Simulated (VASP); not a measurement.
```yaml
crystal:
  lattice:
    - [0.00000, 1.99014, 1.99014]
    - [1.99014, 0.00000, 1.99014]
    - [1.99014, 1.99014, 0.00000]
  atoms:
    - { symbol: Al, position: [0.00000, 0.00000, 0.00000] }
```

Method: LDA (Ceperley-Alder, Perdew-Zunger), VASP's LDA PAW potentials (set 64) (plane waves; VASP 6.6.1). Numerical set-up: 480 eV cut-off, 18×18×18 Γ-centred mesh, first-order Methfessel-Paxton smearing of 0.10 eV, potentials Al.

Each row applies one change to this cell, which was relaxed at other settings and keeps the small stress of the first row; at a fixed cut-off the stress holds a Pulay part, so it need not integrate to ΔE exactly. Stress is in GPa, positive when the cell is compressed.

```json
[
 {"change": "none", "ΔE (meV/atom)": "0.0", "σxx": "0.27", "σyy": "0.27", "σzz": "0.27", "largest shear component, with its sign (GPa)": "0.00", "largest force (eV/Å)": "0.000"},
 {"change": "uniaxial strain of +0.5 % along z", "ΔE (meV/atom)": "-0.2", "σxx": "-0.37", "σyy": "-0.37", "σzz": "0.33", "largest shear component, with its sign (GPa)": "0.00", "largest force (eV/Å)": "0.000"},
 {"change": "uniaxial strain of -0.5 % along z", "ΔE (meV/atom)": "0.0", "σxx": "0.96", "σyy": "0.96", "σzz": "0.17", "largest shear component, with its sign (GPa)": "0.00", "largest force (eV/Å)": "0.000"},
 {"change": "uniaxial strain of +1.0 % along z", "ΔE (meV/atom)": "-0.4", "σxx": "-0.78", "σyy": "-0.78", "σzz": "-0.09", "largest shear component, with its sign (GPa)": "0.00", "largest force (eV/Å)": "0.000"},
 {"change": "uniaxial strain of -1.0 % along z", "ΔE (meV/atom)": "0.1", "σxx": "1.47", "σyy": "1.47", "σzz": "0.50", "largest shear component, with its sign (GPa)": "0.00", "largest force (eV/Å)": "0.000"},
 {"change": "uniaxial strain of +1.5 % along z", "ΔE (meV/atom)": "-0.2", "σxx": "-1.00", "σyy": "-1.00", "σzz": "-0.94", "largest shear component, with its sign (GPa)": "0.00", "largest force (eV/Å)": "0.000"},
 {"change": "uniaxial strain of -1.5 % along z", "ΔE (meV/atom)": "0.5", "σxx": "1.71", "σyy": "1.71", "σzz": "1.42", "largest shear component, with its sign (GPa)": "0.00", "largest force (eV/Å)": "0.000"},
 {"change": "uniaxial strain of +2.0 % along z", "ΔE (meV/atom)": "0.4", "σxx": "-1.35", "σyy": "-1.35", "σzz": "-1.43", "largest shear component, with its sign (GPa)": "0.00", "largest force (eV/Å)": "0.000"},
 {"change": "uniaxial strain of -2.0 % along z", "ΔE (meV/atom)": "1.5", "σxx": "1.82", "σyy": "1.82", "σzz": "2.56", "largest shear component, with its sign (GPa)": "0.00", "largest force (eV/Å)": "0.000"},
 {"change": "uniaxial strain of +2.5 % along z", "ΔE (meV/atom)": "1.1", "σxx": "-1.79", "σyy": "-1.79", "σzz": "-1.65", "largest shear component, with its sign (GPa)": "0.00", "largest force (eV/Å)": "0.000"},
 {"change": "uniaxial strain of -2.5 % along z", "ΔE (meV/atom)": "(withheld)", "σxx": "(withheld)", "σyy": "(withheld)", "σzz": "(withheld)", "largest shear component, with its sign (GPa)": "(withheld)", "largest force (eV/Å)": "(withheld)"},
 {"change": "uniaxial strain of +3.0 % along z", "ΔE (meV/atom)": "2.0", "σxx": "-2.12", "σyy": "-2.12", "σzz": "-2.03", "largest shear component, with its sign (GPa)": "0.00", "largest force (eV/Å)": "0.000"},
 {"change": "uniaxial strain of -3.0 % along z", "ΔE (meV/atom)": "(withheld)", "σxx": "(withheld)", "σyy": "(withheld)", "σzz": "(withheld)", "largest shear component, with its sign (GPa)": "(withheld)", "largest force (eV/Å)": "(withheld)"}
]
```

Complete the blanks.

- uniaxial strain of -3.0 % along z, ΔE (meV/atom): 5.1
- uniaxial strain of -3.0 % along z, σxx: 2.32
- uniaxial strain of -3.0 % along z, σyy: 2.32
- uniaxial strain of -3.0 % along z, σzz: 4.55
- uniaxial strain of -3.0 % along z, largest shear component, with its sign (GPa): 0.00
- uniaxial strain of -3.0 % along z, largest force (eV/Å): 0.000
- uniaxial strain of -2.5 % along z, ΔE (meV/atom): 3.0
- uniaxial strain of -2.5 % along z, σxx: 2.00
- uniaxial strain of -2.5 % along z, σyy: 2.00
- uniaxial strain of -2.5 % along z, σzz: 3.63
- uniaxial strain of -2.5 % along z, largest shear component, with its sign (GPa): 0.00
- uniaxial strain of -2.5 % along z, largest force (eV/Å): 0.000

Failed runs are left out, and for metals the shear rows, which the mesh's noise covers. That noise is in the uniaxial rows too: at this mesh and smearing it is as large as the response itself for strains up to about 1 %. That σzz rises from 0.27 to 0.33 GPa under +0.5 % tension, and changes less than σxx at small strain, is an artefact of the k-point sampling of the Fermi surface, not a property of Al, which is stable with C11 > C12 > 0. Elastic constants should not be taken from these rows, and the values at larger strain, the answers included, are rough and specific to this mesh.

The compound is Al in the fcc structure.
